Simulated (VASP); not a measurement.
These are vdW-DF-cx, VASP's PBE PAW potentials (set 64) (plane waves; VASP 6.6.1) values and carry that method's errors.

Input for VASP

KPOINTS:
```
Automatic mesh
0
Gamma
7 7 7
0 0 0
```

### POSCAR
```
PbF2
4.0972480
  0.0000000000   0.7071068504   0.7071068504
  0.7071068504   0.0000000000   0.7071068504
  0.7071068504   0.7071068504   0.0000000000
Pb F
1 2
Cartesian
  0.0000000000   0.0000000000   0.0000000000
  0.3535534252   0.3535534252   0.3535534252
  1.0606602755   1.0606602755   1.0606602755
```

### INCAR
```
! general
SYSTEM   = PbF2
PREC     = Accurate
ENCUT    = 520   ! plane-wave cut-off (eV)
LREAL    = F   ! projection in real space or not
LASPH    = T   ! aspherical one-centre terms

! electronic loop
EDIFF    = 1E-7
NELM     = 100
ALGO     = Normal   ! blocked Davidson
LMAXMIX  = 4   ! l cut-off of mixed one-centre charges

! smearing
ISMEAR   = 0   ! Gaussian
SIGMA    = 0.05

! functional
GGA      = CX
LUSE_VDW = T
AGGAC    = 0.0

! ions
ISIF     = 2   ! forces and stress, cell fixed

! output
LWAVE    = F
LCHARG   = F
```

POTCAR, in this order: Pb_d F (PBE.64 set). Program: vasp_std.

Output of the run:

File OSZICAR:
```
       N       E                     dE             d eps       ncg     rms          rms(c)
DAV:   1     0.304410761568E+03    0.30441E+03   -0.15283E+04   736   0.181E+03
DAV:   2     0.197952692865E+02   -0.28462E+03   -0.27522E+03   776   0.460E+02
DAV:   3    -0.796216599821E+01   -0.27757E+02   -0.27455E+02   840   0.157E+02
DAV:   4    -0.885646485111E+01   -0.89430E+00   -0.89305E+00   784   0.285E+01
DAV:   5    -0.888291246142E+01   -0.26448E-01   -0.26447E-01   808   0.487E+00    0.745E+00
DAV:   6    -0.723241767856E+01    0.16505E+01   -0.86547E+00   948   0.262E+01    0.247E+00
DAV:   7    -0.723229295526E+01    0.12472E-03   -0.36052E-01   730   0.436E+00    0.146E+00
DAV:   8    -0.723598329249E+01   -0.36903E-02   -0.91642E-02   726   0.395E+00    0.475E-01
DAV:   9    -0.723364472823E+01    0.23386E-02   -0.15698E-02   916   0.112E+00    0.101E-01
DAV:  10    -0.723543728330E+01   -0.17926E-02   -0.23867E-03   720   0.322E-01    0.289E-02
DAV:  11    -0.723552062796E+01   -0.83345E-04   -0.11351E-04   754   0.922E-02    0.957E-03
DAV:  12    -0.723554836304E+01   -0.27735E-04   -0.71731E-05   720   0.585E-02    0.528E-03
DAV:  13    -0.723554849807E+01   -0.13503E-06   -0.24790E-06   758   0.166E-02    0.177E-03
DAV:  14    -0.723554865224E+01   -0.15416E-06   -0.62989E-07   734   0.807E-03    0.634E-04
DAV:  15    -0.723554869112E+01   -0.38884E-07   -0.14837E-07   602   0.322E-03
   1 F= -.72355487E+01 E0= -.72355487E+01  d E =-.143801E-20
```

OUTCAR:
```
------------------------ aborting loop because EDIFF is reached ----------------------------------------
  FORCE on cell =-STRESS in cart. coord.  units (eV):
  Direction    XX          YY          ZZ          XY          YZ          ZX
  --------------------------------------------------------------------------------------
  Total        1.6315575      1.6315575      1.6315575      0.0000000      0.0000000     -0.0000000
  in kB       53.7466117     53.7466117     53.7466117      0.0000000      0.0000000     -0.0000000
  external PRESSURE =      53.7466117 kB  Pullay stress =       0.0000000 kB
  volume of cell :       48.64
      direct lattice vectors                 reciprocal lattice vectors
     0.000000000  2.897192128  2.897192128    -0.172580891  0.172580891  0.172580891
     2.897192128  0.000000000  2.897192128     0.172580891 -0.172580891  0.172580891
     2.897192128  2.897192128  0.000000000     0.172580891  0.172580891 -0.172580891
 POSITION                                       TOTAL-FORCE (eV/Angst)
 -----------------------------------------------------------------------------------
      0.00000      0.00000      0.00000         0.000000     -0.000000     -0.000000
      1.44860      1.44860      1.44860         0.000000      0.000000      0.000000
      4.34579      4.34579      4.34579        -0.000000     -0.000000      0.000000
 -----------------------------------------------------------------------------------
    total drift:                                0.000000     -0.000000      0.000000
  FREE ENERGIE OF THE ION-ELECTRON SYSTEM (eV)
  ---------------------------------------------------
  free  energy   TOTEN  =        -7.2355486911 eV

  energy  without entropy=       -7.2355486911  energy(sigma->0) =       -7.23554869
```
(Selected blocks of OUTCAR.)

The compound is PbF2 in the fluorite structure, the β form. This cell is one point of a volume scan, at 0.94 of the reference volume.
